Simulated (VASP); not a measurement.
# YbSi (Pm-3m) in VASP: single point with PBEsol

Aim: the single point of YbSi with PBEsol.

All numbers are computed with VASP 6.6.1; they aren't measurements. Logs are shortened: lines on timing, memory, paths and dates and some standing lists are left out, and cuts for length are marked.

## Step 1: The cell of the first run

Symmetry: Pm-3m, No. 221, cubic system. Conventional cell: a = 3.461 Å, b = 3.461 Å, c = 3.461 Å, α = 90.00°, β = 90.00°, γ = 90.00°. Within 3.9 Å of Yb (site symmetry m-3m) lie 8 Si at 3.00 Å and 6 Yb at 3.46 Å. Within 3.9 Å of Si (site symmetry m-3m) lie 8 Yb at 3.00 Å and 6 Si at 3.46 Å.

## Step 2: Single point, PBEsol (20.74 Å³/atom)

INCAR

```
ALGO     = Normal         # electronic algorithm
EDIFF    = 1E-6           # SCF threshold, eV
ENCUT    = 600            # plane-wave cutoff, eV
GGA      = PS             # functional
GGA_COMPAT= False        
ISIF     = 2              # what is computed and relaxed
ISMEAR   = 0              # smearing method
LASPH    = True           # aspherical terms in the spheres
LCHARG   = False          # write CHGCAR
LMAXMIX  = 6              # l up to which the mixer works
LREAL    = False          # projectors in reciprocal space
LWAVE    = False          # write WAVECAR
NBANDS   = 21             # bands
NELM     = 200            # most SCF steps
PREC     = Accurate       # precision mode
SIGMA    = 0.05           # smearing width, eV
```

KPOINTS

```
k-points
0
Gamma
  8 8 8
```

POSCAR

```
YbSi
1.0
    3.4614151138      0.0000000000      0.0000000000
    0.0000000000      3.4614151138      0.0000000000
    0.0000000000      0.0000000000      3.4614151138
Yb Si
1 1
Direct
    0.0000000000      0.0000000000      0.0000000000
    0.5000000000      0.5000000000      0.5000000000
```

Potentials or basis: VASP PAW PBE potentials, release 64 (Yb, Si).

Launch:

```sh
> cat potpaw_PBE.64/Yb/POTCAR potpaw_PBE.64/Si/POTCAR > POTCAR
> mpirun -np 1 vasp_std > vasp.out
```

OUTCAR:

```text
EDIFF = 1E-6
   ENCUT = 600
   GGA = PS
   ISIF = 2
   ISMEAR = 0
   LASPH = True
   LREAL = False
   NELM = 200
   PREC = Accurate

 ion  position               nearest neighbor table
   1  0.000  0.000  0.000-   2 3.00   2 3.00   2 3.00   2 3.00   2 3.00   2 3.00   2 3.00   2 3.00

   2  0.500  0.500  0.500-   1 3.00   1 3.00   1 3.00   1 3.00   1 3.00   1 3.00   1 3.00   1 3.00

  LATTYP: Found a simple cubic cell.
 ALAT       =     3.4614151138

  Lattice vectors:

 A1 = (   3.4614151138,   0.0000000000,   0.0000000000)
 A2 = (   0.0000000000,   3.4614151138,   0.0000000000)
 A3 = (   0.0000000000,   0.0000000000,   3.4614151138)

Analysis of symmetry for initial positions (statically):
=====================================================================
 Subroutine PRICEL returns:
 Original cell was already a primitive cell.

 Routine SETGRP: Setting up the symmetry group for a
 simple cubic supercell.

 Subroutine GETGRP returns: Found 48 space group operations
 (whereof 48 operations were pure point group operations)
 out of a pool of 48 trial point group operations.

The static configuration has the point symmetry O_h .

Analysis of symmetry for dynamics (positions and initial velocities):
=====================================================================
 Subroutine PRICEL returns:
 Original cell was already a primitive cell.

 Routine SETGRP: Setting up the symmetry group for a
 simple cubic supercell.

 Subroutine GETGRP returns: Found 48 space group operations
 (whereof 48 operations were pure point group operations)
 out of a pool of 48 trial point group operations.

The dynamic configuration has the point symmetry O_h .

 Subroutine INISYM returns: Found 48 space group operations
 (whereof 48 operations are pure point group operations),
 and found     1 'primitive' translations

----------------------------------------------------------------------------------------

                                     Primitive cell

  volume of cell :      41.4726

  direct lattice vectors                    reciprocal lattice vectors
     3.461415114  0.000000000  0.000000000     0.288899183  0.000000000  0.000000000
     0.000000000  3.461415114  0.000000000     0.000000000  0.288899183  0.000000000
     0.000000000  0.000000000  3.461415114     0.000000000  0.000000000  0.288899183

  length of vectors
     3.461415114  3.461415114  3.461415114     0.288899183  0.288899183  0.288899183

[... 78 lines left out ...]
   ENCUT  =  600.0 eV  44.10 Ry    6.64 a.u.   6.91  6.91  6.91*2*pi/ulx,y,z
   NELM   =    200;   NELMIN=  2; NELMDL= -5     # of ELM steps
   EDIFF  = 0.1E-05   stopping-criterion for ELM
   LREAL  =      F    real-space projection
   EDIFFG = 0.1E-04   stopping-criterion for IOM
   NSW    =      0    number of steps for IOM
   IBRION =     -1    ionic relax: 0-MD 1-quasi-New 2-CG
   NFREE  =      0    steps in history (QN), initial steepest desc. (CG)
   ISIF   =      2    stress and relaxation
   ISYM   =      2    0-nonsym 1-usesym 2-fastsym
   POTIM  = 0.5000    time-step for ionic-motion
   TEBEG  =    0.0;   TEEND  =   0.0 temperature during run
   PSTRESS=    0.0 pullay stress
   NELECT =      28.0000    total number of electrons
   NUPDOWN=      -1.0000    fix difference up-down
   EMIN   =  10.00;   EMAX   =-10.00  energy-range for DOS
   EFERMI =   0.00;   METHOD = LEGACY
   ISMEAR =     0;   SIGMA  =   0.05  broadening in eV -4-tet -1-fermi 0-gaus
   EFERMI_NEDOS =   21; number of points for ismear=-14 and -15
   IALGO  =     38    algorithm
   IMIX   =      4    mixing-type and parameters
     AMIX     =   0.40;   BMIX     =  1.00
     AMIX_MAG =   1.60;   BMIX_MAG =  1.00
  volume/ion in A,a.u.               =      20.74       139.94
  Fermi-wavevector in a.u.,A,eV,Ry     =   1.436174  2.713976 28.063331  2.062597
  Thomas-Fermi vector in A             =   2.555392
   LORBIT       =      0    0 simple, 1 ext, 2 COOP (PROOUT), +10 PAW based schemes
   GGA     = PS    functional components
   LHFCALC =     F    Hartree Fock is set to
   AEXX    =    0.0000 exact exchange contribution
   IVDW    =     0    specifies the selected vdW correction
   LEPSILON=     F    determine dielectric tensor
   LRPA    =     F    only Hartree local field effects (RPA)
 non-spin polarized calculation
 Gauss-broadening in eV      SIGMA  =   0.05
  energy-cutoff  :      600.00
  volume of cell :       41.47
 maximum number of plane-waves:      1406
 NGX is ok and might be reduce to    28
   NGX = 13   NGY = 13   NGZ = 13

 number of electron      27.9999989 magnetization

 Free energy of the ion-electron system (eV)
  ---------------------------------------------------
  ext. energy  EPLUGINS =         0.00000000
  ---------------------------------------------------
  free energy    TOTEN  =       -10.62058279 eV

  energy without entropy =      -10.61812433  energy(sigma->0) =      -10.61935356

 E-fermi :   4.7549     XC(G=0): -11.1020

 val. band max:        4.7213405987   @ k =   0.5000   0.5000   0.1250
 cond. band min:       4.7609877442   @ k =   0.3750   0.1250   0.0000
 fundamental gap:      0.0396471455
 Fermi energy:         4.7548622282

 k-point     1 :       0.0000    0.0000    0.0000
  band No.  band energies     occupation
      1     -46.7062      2.00000
      2     -18.8595      2.00000
      3     -18.8595      2.00000
      4     -18.8595      2.00000
      5      -5.1286      2.00000
      6       4.0942      2.00000
[... 565 lines left out ...]
     20      12.1949      0.00000
     21      12.9270      0.00000

 [... further k-points ...]

------------------------ aborting loop because EDIFF is reached ----------------------------------------

  FORCE on cell =-STRESS in cart. coord.  units (eV):
  Direction    XX          YY          ZZ          XY          YZ          ZX
  --------------------------------------------------------------------------------------
  -------------------------------------------------------------------------------------
  Total       -0.6499678     -0.6499678     -0.6499678      0.0000000     -0.0000000      0.0000000
  in kB      -25.1096924    -25.1096924    -25.1096924      0.0000000     -0.0000000      0.0000000
  external PRESSURE =     -25.1096924 kB  Pullay stress =       0.0000000 kB

 VOLUME and BASIS-vectors are now :
 -----------------------------------------------------------------------------
  energy-cutoff  :      600.00
  volume of cell :       41.47
      direct lattice vectors                 reciprocal lattice vectors
     3.461415114  0.000000000  0.000000000     0.288899183  0.000000000  0.000000000
     0.000000000  3.461415114  0.000000000     0.000000000  0.288899183  0.000000000
     0.000000000  0.000000000  3.461415114     0.000000000  0.000000000  0.288899183

 POSITION                                       TOTAL-FORCE (eV/Angst)
 -----------------------------------------------------------------------------------
      0.00000      0.00000      0.00000         0.000000      0.000000      0.000000
      1.73071      1.73071      1.73071         0.000000      0.000000      0.000000
 -----------------------------------------------------------------------------------
    total drift:                               -0.000000     -0.000000     -0.000000

  FREE ENERGIE OF THE ION-ELECTRON SYSTEM (eV)
  ---------------------------------------------------
  free  energy   TOTEN  =       -10.6205827934 eV

  energy  without entropy=      -10.6181243337  energy(sigma->0) =      -10.61935356
```

Wall time 48 s (1 thread of AMD EPYC 9R45 (Zen 5), shared host); peak memory 0.17 GiB.

Results:

| Quantity | Value |
| --- | --- |
| Free energy | -10.6206 eV |
| Pressure | -2.5 GPa |
| Band gap on the k mesh | zero (bands 14 and 15 overlap by 1.17 eV) |

Caveat: the PAW data sets were made with another functional, which shifts forces and pressure a little; spin-orbit coupling is left out, which moves the levels of the heavy elements.

The gap in the log of VASP goes by the Fermi energy; the results here count the filled bands.